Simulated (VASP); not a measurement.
Calculation: PBE GGA, VASP's PBE PAW potentials (set 64) (plane waves; VASP 6.6.1).

VASP ran on this input.

**POSCAR**
```
Mg2Ge
4.5340650
  0.0000000000   0.7071067075   0.7071067075
  0.7071067075   0.0000000000   0.7071067075
  0.7071067075   0.7071067075   0.0000000000
Mg Ge
2 1
Cartesian
  0.3535533538   0.3535533538   0.3535533538
  1.0606600613   1.0606600613   1.0606600613
  0.0000000000   0.7071067075   0.7071067075
```

File KPOINTS:
```
kpoints
0
gamma
 6 6 6
0 0 0
```

### INCAR
```
PREC=Accurate
EDIFF=1E-6   ! SCF stop (eV)
GGA=PE   ! PBE
LWAVE=.FALSE.
LREAL=.FALSE.
ENCUT=520   ! plane-wave cut-off (eV)
ALGO=Normal   ! blocked Davidson
LASPH=.TRUE.   ! aspherical one-centre terms
SYSTEM=Mg2Ge
ISMEAR=0   ! Gaussian
LCHARG=.TRUE.
SIGMA=0.05   ! width (eV)
LMAXMIX=4   ! l cut-off of mixed one-centre charges
NELM=100   ! most electronic steps
```

POTCAR, in this order: Mg Ge_d (PBE.64 set). Program: vasp_std.

What VASP printed:

File OSZICAR:
```
       N       E                     dE             d eps       ncg     rms          rms(c)
DAV:   1     0.757463255134E+02    0.75746E+02   -0.92528E+03   446   0.227E+03
DAV:   2     0.677708889769E+00   -0.75069E+02   -0.72571E+02   451   0.405E+02
DAV:   3    -0.856232968043E+01   -0.92400E+01   -0.90205E+01   521   0.974E+01
DAV:   4    -0.881842715828E+01   -0.25610E+00   -0.25604E+00   476   0.173E+01
DAV:   5    -0.882481822264E+01   -0.63911E-02   -0.63909E-02   565   0.285E+00    0.325E+00
DAV:   6    -0.841807377963E+01    0.40674E+00   -0.57795E-01   521   0.433E+00    0.171E+00
DAV:   7    -0.833531685723E+01    0.82757E-01   -0.29501E-01   506   0.381E+00    0.542E-01
DAV:   8    -0.833632338549E+01   -0.10065E-02   -0.18994E-02   501   0.235E+00    0.126E-01
DAV:   9    -0.833623880922E+01    0.84576E-04   -0.14098E-03   501   0.725E-01    0.277E-02
DAV:  10    -0.833626150526E+01   -0.22696E-04   -0.98938E-05   456   0.888E-02    0.118E-02
DAV:  11    -0.833626710510E+01   -0.55998E-05   -0.16275E-05   471   0.487E-02    0.374E-03
DAV:  12    -0.833626725503E+01   -0.14993E-06   -0.24985E-06   487   0.183E-02
   1 F= -.83362673E+01 E0= -.83362264E+01  d E =-.816632E-04
```

**OUTCAR**
```
------------------------ aborting loop because EDIFF is reached ----------------------------------------
  FORCE on cell =-STRESS in cart. coord.  units (eV):
  Direction    XX          YY          ZZ          XY          YZ          ZX
  --------------------------------------------------------------------------------------
  Total       -0.0050973     -0.0050973     -0.0050973      0.0000000      0.0000000      0.0000000
  in kB       -0.1239100     -0.1239100     -0.1239100      0.0000000      0.0000000      0.0000000
  external PRESSURE =      -0.1239100 kB  Pullay stress =       0.0000000 kB
  volume of cell :       65.91
      direct lattice vectors                 reciprocal lattice vectors
     0.000000000  3.206067774  3.206067774    -0.155954283  0.155954283  0.155954283
     3.206067774  0.000000000  3.206067774     0.155954283 -0.155954283  0.155954283
     3.206067774  3.206067774  0.000000000     0.155954283  0.155954283 -0.155954283
  FREE ENERGIE OF THE ION-ELECTRON SYSTEM (eV)
  ---------------------------------------------------
  free  energy   TOTEN  =        -8.3362672550 eV

  energy  without entropy=       -8.3361855918  energy(sigma->0) =       -8.33622642
```
(Selected blocks of OUTCAR.)

**OUTCAR**
```
 val. band max:        3.4558575448   @ k =   0.0000   0.0000   0.0000

 cond. band min:       3.6062314201   @ k =   0.5000   0.5000   0.0000


 Fermi energy:         3.5310434762

 k-point     1 :       0.0000    0.0000    0.0000
  band No.  band energies     occupation
      1     -20.2322      2.00000
      2     -20.2322      2.00000
      3     -20.2322      2.00000
      4     -20.2147      2.00000
      5     -20.2147      2.00000
      6      -6.2337      2.00000
      7       3.4559      1.96656
      8       3.4559      1.96654
      9       3.4559      1.96654
     10       4.4207      0.00000
     11       6.2406      0.00000
     12       6.2406      0.00000
     13       6.2406      0.00000

 k-point     2 :       0.1667    0.0000    0.0000
  band No.  band energies     occupation
      1     -20.2321      2.00000
      2     -20.2319      2.00000
      3     -20.2319      2.00000
      4     -20.2147      2.00000
      5     -20.2147      2.00000
      6      -6.0095      2.00000
      7       1.5411      2.00000
      8       3.2044      2.00000
      9       3.2044      2.00000
     10       5.0117      0.00000
     11       6.6451      0.00000
     12       6.6451      0.00000
     13       7.1468      0.00000

 k-point     3 :       0.3333    0.0000    0.0000
  band No.  band energies     occupation
      1     -20.2320      2.00000
      2     -20.2314      2.00000
      3     -20.2314      2.00000
      4     -20.2146      2.00000
      5     -20.2146      2.00000
      6      -5.4345      2.00000
      7      -0.4507      2.00000
      8       2.8564      2.00000
      9       2.8564      2.00000
     10       4.5850      0.00000
     11       6.4630      0.00000
     12       6.4630      0.00000
     13       8.5129      0.00000

 k-point     4 :       0.5000    0.0000    0.0000
  band No.  band energies     occupation
      1     -20.2320      2.00000
      2     -20.2311      2.00000
      3     -20.2311      2.00000
...
```

The compound is Mg2Ge in the antifluorite structure. It was relaxed first.
